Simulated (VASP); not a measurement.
# HfO3 with PBEsol: from relaxation to properties, part 3 of 4

Aim: relax HfO3, then compute properties on the relaxed cell. The cell is invented: it takes the structure of a Materials Project entry for WO3 (space group 221 there), with some of its atoms replaced by other elements, volume scaled by an estimate. It may not be a known or stable phase. The atoms of the start are displaced at random from the sites of a Pm-3m cell.

VASP 6.6.1; PBEsol; plane waves and PAW (Hf_pv, O); invented cell.

Still holding for the runs below: The k-mesh is coarse for a metal.

So far. Step 3 (Full relaxation (PBEsol)): It ends with a largest force of 0.009 eV/Å and a pressure of -0.02 GPa. Step 4 (Second relaxation): It ends with a largest force of 0.009 eV/Å and a pressure of 0.01 GPa. The volume moved by under 0.01 %: the run met its threshold at the first step. The relaxed cell has a, b, c = 4.083, 5.772, 5.778 Å (conventional setting).

### 5. Density, ELF and potential (PBEsol)

The relaxed cell gets a fresh self-consistent run, on a basis set for its own volume, to fix the density and to check the remaining stress.

Input file INCAR:

```
SYSTEM = HfO3
PREC = Accurate
ENCUT = 520
EDIFF = 1E-06
NELM = 100
ISMEAR = -1
SIGMA = 0.05
LREAL = .FALSE.
ALGO = Normal
GGA = PS
NBANDS = 20
LORBIT = 11
LWAVE = .FALSE.
LCHARG = .TRUE.
ISIF = 2
LELF = .TRUE.
LVHAR = .TRUE.
```

Input file POSCAR:

```
HfO3
1.0
    4.0831068200      0.0000000000      0.0000000000
    0.0000000000      2.8861869400      2.8888145300
    0.0000000000     -2.8861869400      2.8888145300
Hf O
1 3
Direct
    0.0000000000      0.0008045560      0.0008045560
    0.0000000000      0.5007569540      0.9997610640
    0.0000000000      0.9997610640      0.5007569540
    0.5000000000      0.0021814750      0.0021814750
```

Input file KPOINTS:

```
Automatic mesh
0
Gamma
5 5 5
0 0 0
```

PAW data sets: Hf_pv and O (PBE family, release 64).

On the command line:

```bash
> mpirun -np 2 vasp_std
```

What it wrote:

```text
[banner, memory and clock lines left out]
running    2 mpi-ranks, on    1 nodes
 distrk:  each k-point on    2 cores,    1 groups
 distr:  one band on    1 cores,    2 groups

 POSCAR found type information on POSCAR HfO
 POSCAR found :  2 types and       4 ions
 [... a notice as in an earlier step ...]

 LDA part: xc-table for (Slater+PW92), standard interpolation
 POSCAR, INCAR and KPOINTS ok, starting setup
 FFT: planning ... GRIDC
 FFT: planning ... GRID_SOFT
 FFT: planning ... GRID
 WAVECAR not read
 entering main loop
       N       E                     dE             d eps       ncg     rms          rms(c)
DAV:   1     0.157813695178E+03    0.15781E+03   -0.15199E+04  1080   0.129E+03
DAV:   2    -0.271528953887E+02   -0.18497E+03   -0.18201E+03  1472   0.312E+02
DAV:   3    -0.366796875088E+02   -0.95268E+01   -0.92872E+01  1276   0.650E+01
DAV:   4    -0.368007008634E+02   -0.12101E+00   -0.12080E+00  1412   0.836E+00
DAV:   5    -0.368021663865E+02   -0.14655E-02   -0.14654E-02  1376   0.821E-01    0.690E+01
DAV:   6    -0.338069513579E+02    0.29952E+01   -0.12408E+01  1228   0.230E+01    0.523E+01
DAV:   7    -0.337349480336E+02    0.72003E-01   -0.65970E-01  1272   0.643E+00    0.148E+01
DAV:   8    -0.338097283278E+02   -0.74780E-01   -0.51195E-01  1356   0.267E+00    0.323E+00
DAV:   9    -0.337433358324E+02    0.66392E-01   -0.57431E-01  1464   0.226E+00    0.138E+00
DAV:  10    -0.337396836565E+02    0.36522E-02   -0.37924E-02  1144   0.941E-01    0.768E-01
DAV:  11    -0.337398816098E+02   -0.19795E-03   -0.12657E-03  1244   0.278E-01    0.320E-01
DAV:  12    -0.337402084941E+02   -0.32688E-03   -0.47879E-04  1112   0.900E-02    0.486E-02
DAV:  13    -0.337403614624E+02   -0.15297E-03   -0.66453E-05  1216   0.560E-02    0.501E-02
[... 1 cycle as in an earlier step ...]
DAV:  15    -0.337403971481E+02   -0.35884E-06   -0.13382E-06   940   0.516E-03
   1 F= -.33740397E+02 E0= -.33701734E+02  d E =-.773270E-01
```

Elapsed: 32 s, on 2 MPI ranks of AMD EPYC 7R43, shared host; peak memory 0.23 GiB.

From OUTCAR (step 5):

```text
   NELECT =      28.0000    total number of electrons

 E-fermi :  -2.0362

  Total        0.0137196     -0.0060161      0.0033420      0.0000000      0.0000000      0.0000000
  in kB        0.3228393     -0.1415673      0.0786408      0.0000000      0.0000000      0.0000000
  external PRESSURE =       0.0866376 kB  Pullay stress =       0.0000000 kB

 POSITION                                       TOTAL-FORCE (eV/Angst)
 -----------------------------------------------------------------------------------
      0.00000      0.00000      0.00465         0.000000      0.000000     -0.002979
      0.00000     -1.44022      4.33472         0.000000      0.000959      0.005932
      0.00000      1.44022      4.33472         0.000000     -0.000959      0.005932
      2.04155      0.00000      0.01260         0.000000      0.000000     -0.008885
 -----------------------------------------------------------------------------------
    total drift:                                0.000000     -0.000001      0.000334

  FREE ENERGIE OF THE ION-ELECTRON SYSTEM (eV)
  ---------------------------------------------------
  free  energy   TOTEN  =       -33.7403971481 eV

  energy  without entropy=      -33.6630701940  energy(sigma->0) =      -33.70173367

[... 16 parts as in an earlier step ...]

[... 2 further parts left out ...]
```

Numbers from this step:

```
SCF cycles : 15
```

Valence electrons inside each PAW sphere by angular momentum. Sphere charges, by row:

```
atom  s (e)  p (e)  d (e)  tot (e)
 Hf1  0.347  6.772  1.571     8.69
  O2  1.583   3.33      0    4.914
  O3  1.583   3.33      0    4.914
  O4  1.583   3.33      0    4.914
```

Valence density in the ac plane at fractional y = 0.001, with atoms of Hf and O within 0.2 Å of it. It is the smooth field of the valence electrons, not physical close to the nuclei.

Ten even steps from '0' (0.0 e/Å³) to '9' (7.5 e/Å³), each cell a mean:
```
43201267520124
32100123210012
11000000000001
00000000000000
21000000000012
64100000000025
96100000000037
85100000000026
32000000000012
10000000000001
10000000000000
22000011100012
43200256410124
44211389620134
```
Columns run along a (4.1 Å), rows up along c (4.1 Å). Atoms in or near the plane, at fractional coordinates: Hf at (0.00, 0.00), O at (0.00, 0.50), O at (0.50, 0.00).

Electrostatic potential energy in the ac plane at fractional y = 0.001, with atoms of Hf and O within 0.2 Å of it. With pseudopotentials it is smooth inside the atoms' cores, unlike the true potential.

Ten even steps from '_' (-50 eV) to '@' (8 eV), each cell a mean:
```
==++**####++____::**##**++++
++++**##%%%%++==**%%%%##**++
****##%%@@@@@@@@@@@@%%%%##**
####%%@@@@@@@@@@@@@@@@%%%%##
++##%%@@@@@@@@@@@@@@@@@@%%**
__::%%@@@@@@@@@@@@@@@@@@**..
____**@@@@@@@@@@@@@@@@@@--__
__..##@@@@@@@@@@@@@@@@@@++__
==**%%@@@@@@@@@@@@@@@@@@%%++
##%%%%@@@@@@@@@@@@@@@@@@%%##
**####%%@@@@@@@@@@@@%%%%##**
++****##%%%%##**%%%%%%##****
==++**##%%**____::####**++++
====++**##==______++##**++==
```
Columns run along a (4.1 Å; values clipped at the 3rd and 97th percentile), rows up along c (4.1 Å). Atoms in or near the plane, at fractional coordinates: Hf at (0.00, 0.00), O at (0.00, 0.50), O at (0.50, 0.00).

ELF in the ac plane at fractional y = 0.001, with atoms of Hf and O within 0.2 Å of it. It is the smooth field of the valence electrons, not physical close to the nuclei.

Ten even steps from '0' (0.00) to '9' (0.84), each cell a mean:
```
02536987993341
45415999982254
43102688751023
43211245420134
99741001002589
89972000004799
58973000015897
78973000004898
99851000002699
66420133211256
32102577741023
55314899972145
13526987993352
01536975894440
```
Columns run along a (4.1 Å), rows up along c (4.1 Å). Atoms in or near the plane, at fractional coordinates: Hf at (0.00, 0.00), O at (0.00, 0.50), O at (0.50, 0.00).

In this run the pressure is 0.01 GPa, small enough to go on.

### 6. Band structure (PBEsol)

Levels along the symmetry lines show where the bands peak and cross; KPOINTS_OPT computes them in the converged potential.

Input file INCAR:

```
SYSTEM = HfO3
PREC = Accurate
ENCUT = 520
EDIFF = 1E-06
NELM = 100
ISMEAR = -1
SIGMA = 0.05
LREAL = .FALSE.
ALGO = Normal
GGA = PS
NBANDS = 28
LORBIT = 11
LWAVE = .FALSE.
LCHARG = .FALSE.
KPAR = 2
```

POSCAR is that of step 5.

KPOINTS is that of step 5.

Input file KPOINTS_OPT:

```
Line mode
16
Line-mode
Reciprocal
  0.00000000   0.00000000   0.00000000 GAMMA
  0.00000000   0.49954542  -0.49954542 X

  0.00000000   0.49954542  -0.49954542 X
  0.00000000   0.00000000  -0.50000000 S

  0.00000000   0.00000000  -0.50000000 S
 -0.50000000   0.00000000  -0.50000000 R

 -0.50000000   0.00000000  -0.50000000 R
 -0.50000000   0.49954542  -0.49954542 A

 -0.50000000   0.49954542  -0.49954542 A
 -0.50000000   0.00000000   0.00000000 Z

 -0.50000000   0.00000000   0.00000000 Z
  0.00000000   0.00000000   0.00000000 GAMMA

  0.00000000   0.00000000   0.00000000 GAMMA
  0.00000000  -0.50000000  -0.50000000 Y

  0.00000000  -0.50000000  -0.50000000 Y
  0.00000000  -0.49954542  -0.50045458 X1

  0.00000000  -0.49954542  -0.50045458 X1
 -0.50000000  -0.49954542  -0.50045458 A1

 -0.50000000  -0.49954542  -0.50045458 A1
 -0.50000000  -0.50000000  -0.50000000 T

 -0.50000000  -0.50000000  -0.50000000 T
  0.00000000  -0.50000000  -0.50000000 Y

 -0.50000000   0.00000000   0.00000000 Z
 -0.50000000  -0.50000000  -0.50000000 T
```

On the command line:

```bash
> mpirun -np 2 vasp_std
```

What it wrote:

```text
[... set-up lines as in an earlier step ...]
 entering main loop
       N       E                     dE             d eps       ncg     rms          rms(c)
DAV:   1     0.137743637127E+03    0.13774E+03   -0.14257E+04  1512   0.922E+02
DAV:   2    -0.284910756121E+02   -0.16623E+03   -0.15961E+03  1920   0.249E+02
DAV:   3    -0.367333808409E+02   -0.82423E+01   -0.80655E+01  1852   0.471E+01
DAV:   4    -0.368014186594E+02   -0.68038E-01   -0.68007E-01  1832   0.490E+00
DAV:   5    -0.368021836297E+02   -0.76497E-03   -0.76490E-03  1804   0.480E-01    0.690E+01
DAV:   6    -0.338016335180E+02    0.30006E+01   -0.63116E+00  1652   0.164E+01    0.506E+01
DAV:   7    -0.337348089075E+02    0.66825E-01   -0.63323E-01  1788   0.442E+00    0.158E+01
DAV:   8    -0.338049766849E+02   -0.70168E-01   -0.42369E-01  1744   0.189E+00    0.349E+00
DAV:   9    -0.337489590157E+02    0.56018E-01   -0.60163E-01  1900   0.168E+00    0.182E+00
DAV:  10    -0.337394218615E+02    0.95372E-02   -0.58006E-02  1544   0.782E-01    0.141E+00
DAV:  11    -0.337399189783E+02   -0.49712E-03   -0.16270E-03  1576   0.245E-01    0.738E-01
DAV:  12    -0.337401391977E+02   -0.22022E-03   -0.60200E-04  1616   0.957E-02    0.128E-01
DAV:  13    -0.337403664152E+02   -0.22722E-03   -0.13195E-04  1584   0.566E-02    0.107E-01
DAV:  14    -0.337403953358E+02   -0.28921E-04   -0.31188E-05  1624   0.251E-02    0.545E-02
DAV:  15    -0.337403969278E+02   -0.15921E-05   -0.26278E-06  1496   0.631E-03    0.197E-02
DAV:  16    -0.337403973424E+02   -0.41455E-06   -0.40895E-07  1228   0.396E-03
   1 F= -.33740397E+02 E0= -.33701734E+02  d E =-.773262E-01
 Start KPOINTS_OPT (optional k-point list driver)
k-point batch [1-27\192]
       N       E                     dE             ncg
DAV:   1    -0.457150287732E+04   -0.21964E+05     1512
DAV:   2    -0.898412477036E+04   -0.44126E+04     1924
DAV:   3    -0.920888979796E+04   -0.22477E+03     1788
DAV:   4    -0.921089106253E+04   -0.20013E+01     1836
DAV:   5    -0.921091380582E+04   -0.22743E-01     1720
DAV:   6    -0.921091422669E+04   -0.42087E-03     1840
DAV:   7    -0.921091423668E+04   -0.99808E-05     1736
DAV:   8    -0.921091423690E+04   -0.22895E-06     1392
[...]
k-point batch [190-192\192]
       N       E                     dE             ncg
DAV:   1     0.207501710122E+05   -0.38347E+04      168
DAV:   2     0.202728332846E+05   -0.47734E+03      224
DAV:   3     0.202516778850E+05   -0.21155E+02      180
DAV:   4     0.202514706241E+05   -0.20726E+00      240
DAV:   5     0.202514675048E+05   -0.31193E-02      180
DAV:   6     0.202514674393E+05   -0.65464E-04      224
DAV:   7     0.202514674376E+05   -0.17207E-05      196
DAV:   8     0.202514674376E+05   -0.38748E-07      176
```

The job ended after 2.3 min (2 MPI ranks; peak memory 0.36 GiB; 4.5 min of CPU time).

From OUTCAR (step 6):

```text
   k-points           NKPTS =     27   k-points in BZ     NKDIM =     27   number of bands    NBANDS=     28

   NELECT =      28.0000    total number of electrons

 E-fermi :  -2.0361

 k-point     1 :       0.0000    0.0000    0.0000
  band No.  band energies     occupation
    ...
     11      -2.3226      1.99353
     12      -2.3209      1.99331
     13      -2.0024      0.67578
     14      -2.0014      0.66669
     15      -2.0006      0.65973
     16       3.4106      0.00000
     17       3.4109      0.00000
     18       3.4111      0.00000
     19       4.9553      0.00000
     20       7.6786      0.00000
    ...

  Total        0.0100538     -0.0039822      0.0053730      0.0000000      0.0000000      0.0000000
  in kB        0.2365790     -0.0937074      0.1264326      0.0000000      0.0000000      0.0000000
  external PRESSURE =       0.0897681 kB  Pullay stress =       0.0000000 kB

 POSITION                                       TOTAL-FORCE (eV/Angst)
 -----------------------------------------------------------------------------------
      0.00000      0.00000      0.00465         0.000000      0.000000     -0.002982
      0.00000     -1.44022      4.33472         0.000000      0.000964      0.005933
      0.00000      1.44022      4.33472         0.000000     -0.000964      0.005933
      2.04155      0.00000      0.01260         0.000000      0.000000     -0.008885
 -----------------------------------------------------------------------------------
    total drift:                                0.000000     -0.000001      0.000338

  FREE ENERGIE OF THE ION-ELECTRON SYSTEM (eV)
  ---------------------------------------------------
  free  energy   TOTEN  =       -33.7403973424 eV

  energy  without entropy=      -33.6630711007  energy(sigma->0) =      -33.70173422

[... 8 parts as in an earlier step ...]

[... 8 further parts left out ...]
```

Within 0.02 Å the cell has space group Pm-3m; at a tight tolerance a small distortion makes it Amm2. Spin-orbit coupling is off here; with elements this heavy it splits and shifts levels by tenths of an eV or more.

This step gave:

| Property | Result |
| --- | --- |
| SCF cycles | 16 |
| bands | 28 |
| pressure | 0.008977 GPa |

The electronic bands at the labelled points (eV, zero at the Fermi level; # counts the bands kept):

```
          point     #5     #6     #7     #8     #9   #10   #11   #12
              Γ  -0.29  -0.28   0.03   0.03   0.04  5.45  5.45  5.45
0.47 of the way  -0.80  -0.62  -0.58  -0.24  -0.02  6.35  6.43  7.04
              X  -1.31  -0.79  -0.79  -0.53   0.53  7.57  7.57  8.89
0.47 of the way  -1.14  -0.82  -0.63  -0.38   0.21  6.64  7.53  8.20
              S  -1.01  -1.01  -0.48  -0.04  -0.04  5.53  7.49  7.49
0.47 of the way  -1.11  -0.83  -0.58  -0.33   0.11  6.43  7.52  8.06
              R  -1.31  -0.79  -0.79  -0.53   0.53  7.57  7.57  8.89
0.53 of the way  -2.39  -2.37   0.19   0.19   0.53  8.29  8.29  8.95
              A  -2.83  -2.83   0.53   0.53   0.53  9.05  9.05  9.05
0.47 of the way  -2.36  -1.92   0.04   0.11   0.27  7.47  8.19  8.31
              Z  -1.01  -1.01  -0.48  -0.04  -0.04  5.53  7.49  7.49
0.47 of the way  -0.70  -0.70  -0.40  -0.04  -0.03  5.49  6.57  6.57
              Γ  -0.29  -0.28   0.03   0.03   0.04  5.45  5.45  5.45
0.47 of the way  -0.80  -0.62  -0.58  -0.25  -0.02  6.35  6.43  7.04
              Y  -1.31  -0.79  -0.79  -0.53   0.53  7.57  7.57  8.89
0.47 of the way  -1.31  -0.79  -0.79  -0.53   0.53  7.57  7.57  8.89
             X1  -1.31  -0.79  -0.79  -0.53   0.53  7.57  7.57  8.89
0.47 of the way  -2.26  -2.06   0.09   0.09   0.53  8.14  8.14  8.93
             A1  -2.83  -2.83   0.53   0.53   0.53  9.05  9.05  9.05
0.53 of the way  -2.83  -2.83   0.53   0.53   0.53  9.05  9.05  9.05
              T  -2.83  -2.83   0.53   0.53   0.53  9.05  9.05  9.05
0.53 of the way  -2.26  -2.06   0.09   0.09   0.53  8.14  8.14  8.93
              Y  -1.31  -0.79  -0.79  -0.53   0.53  7.57  7.57  8.89
      jump to Z  -1.01  -1.01  -0.48  -0.04  -0.04  5.53  7.49  7.49
0.47 of the way  -2.09  -1.64  -0.05  -0.02   0.19  7.13  8.04  8.15
              T  -2.83  -2.83   0.53   0.53   0.53  9.05  9.05  9.05
```

Of the projections kept (Hf, O), the largest for each band there; the rest of the weight can lie on other orbitals:

```
point      #5      #6      #7      #8      #9      #10      #11      #12
    Γ  O 1.00  O 1.00  O 0.91  O 0.91  O 0.91  Hf 1.00  Hf 1.00  Hf 1.00
    X  O 0.83  O 0.98  O 0.98  O 0.74  O 1.00  Hf 0.80  Hf 0.80  Hf 0.70
    S  O 0.78  O 0.78  O 1.00  O 0.91  O 0.91  Hf 1.00  Hf 0.79  Hf 0.79
    R  O 0.83  O 0.98  O 0.98  O 0.74  O 1.00  Hf 0.80  Hf 0.80  Hf 0.70
    A  O 0.78  O 0.78  O 1.00  O 1.00  O 1.00  Hf 0.76  Hf 0.76  Hf 0.76
    Z  O 0.78  O 0.78  O 1.00  O 0.91  O 0.92  Hf 1.00  Hf 0.79  Hf 0.79
```

There is no gap at this level.

(Continued in part 4 of 4.)

[Lines on the potential files, build, host, timing and source positions are cut from VASP's logs without a mark.]

[Logs are printed without paths, hosts, clocks, repeated set-up lines and the standing remarks that a program may print on its own settings, such as how far it seeks lower states.]

[Hosts, paths, dates, database ids (printed as entryN), source tags and the programs' standing remarks are cut or masked in the printed files.]

[A measured line is paired with the nearest computed mode of its activity, which favours agreement.]

[In band tables of VASP the shares of atoms and orbitals are scaled to a sum of 1 inside the atoms' spheres.]
